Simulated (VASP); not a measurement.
# TlCl: screened Coulomb integrals of an active space by constrained RPA

TlCl, molecule in box, 2 atoms in the cell. PBE, constrained RPA for the effective Coulomb interaction; PAW potentials Cl_GW, Tl_d_GW (PBE set).

Target states: HOMO-1 to LUMO+1; Empty bands asked for: 150; Cutoff of the response function (eV): 100.

## Input

INCAR.step1:
```
SYSTEM = TlCl
  ENCUT = 350
  PREC = Accurate
  ISMEAR = -1
  SIGMA = 0.02
  LASPH = .TRUE.
  EDIFF = 1E-7
  GGA = PE
  ALGO = Normal
  NELM = 150
  LWAVE = .TRUE.
  LCHARG = .FALSE.
```

INCAR.step2, as INCAR.step1 but for:
```
- ALGO = Normal
- NELM = 150
+ ALGO = Exact
+ NELM = 1
+ NBANDS = 161
+ LOPTICS = .TRUE.
```

INCAR.step3:
```
ENCUT = 350
PREC = Accurate
ISMEAR = -1
SIGMA = 0.02
LASPH = True
GGA = PE
ALGO = CRPA
NBANDS = 164
ENCUTGW = 100
PRECFOCK = Fast
LOCALIZED_BASIS = BLOCH
LWAVE = False
LCHARG = False
NCRPA_BANDS = 10 11 12 13
NTARGET_STATES = 10 11 12 13
```

KPOINTS:
```
k-points
0
Gamma
  1 1 1
```

POSCAR:
```
TlCl
1.0
    5.5000000000      0.0000000000      0.0000000000
    0.0000000000      5.5000000000      0.0000000000
    0.0000000000      0.0000000000      7.9800000000
Cl Tl
1 1
Direct
    0.5000000000      0.5000000000      0.3443091500
    0.5000000000      0.5000000000      0.6556908500
```

Commands (each step's output is kept before the next begins):
```
cat potpaw_PBE.64/Cl_GW/POTCAR potpaw_PBE.64/Tl_d_GW/POTCAR > POTCAR
cp INCAR.step1 INCAR
mpirun -np 4 vasp_std > vasp.out
cp INCAR.step2 INCAR
mpirun -np 4 vasp_std > vasp.out
cp INCAR.step3 INCAR
mpirun -np 4 vasp_std > vasp.out
```

## Result

- Screened Coulomb integral, mean over all pairs of target states (eV): 5.94
- Bare Coulomb integral, mean over all pairs (eV): 8.51

Target levels:

| State | Energy (eV) | Occupation |
|---|---|---|
| 1 | -5.04 | 1.00 |
| 2 | -5.04 | 1.00 |
| 3 | -0.38 | 0.00 |
| 4 | -0.38 | 0.00 |

Screened density-density integrals (eV):

| State | 1 | 2 | 3 | 4 |
|---|---|---|---|---|
| 1 | 8.60 | 7.57 | 4.62 | 4.66 |
| 2 | 7.57 | 8.60 | 4.66 | 4.62 |
| 3 | 4.62 | 4.66 | 6.67 | 6.16 |
| 4 | 4.66 | 4.62 | 6.16 | 6.67 |

Screened exchange integrals (eV):

| State | 1 | 2 | 3 | 4 |
|---|---|---|---|---|
| 1 | 8.60 | 0.59 | 0.14 | 0.19 |
| 2 | 0.59 | 8.60 | 0.19 | 0.14 |
| 3 | 0.14 | 0.19 | 6.67 | 0.53 |
| 4 | 0.19 | 0.14 | 0.53 | 6.67 |

Bare density-density integrals (eV):

| State | 1 | 2 | 3 | 4 |
|---|---|---|---|---|
| 1 | 13.77 | 12.45 | 6.13 | 6.19 |
| 2 | 12.45 | 13.77 | 6.19 | 6.13 |
| 3 | 6.13 | 6.19 | 8.92 | 8.32 |
| 4 | 6.19 | 6.13 | 8.32 | 8.92 |

Limits: states of equal energy are mixed arbitrarily, so only means over all pairs are fixed, not single integrals; states 3 and 4 reach far out, so the box's size bears on the integrals with them; the molecule sits in a small periodic box, and no larger one was tried.

VASP 6.6.1 took 22 s on 4 cores (AMD EPYC 9R45 (Zen 5)), a shared host.
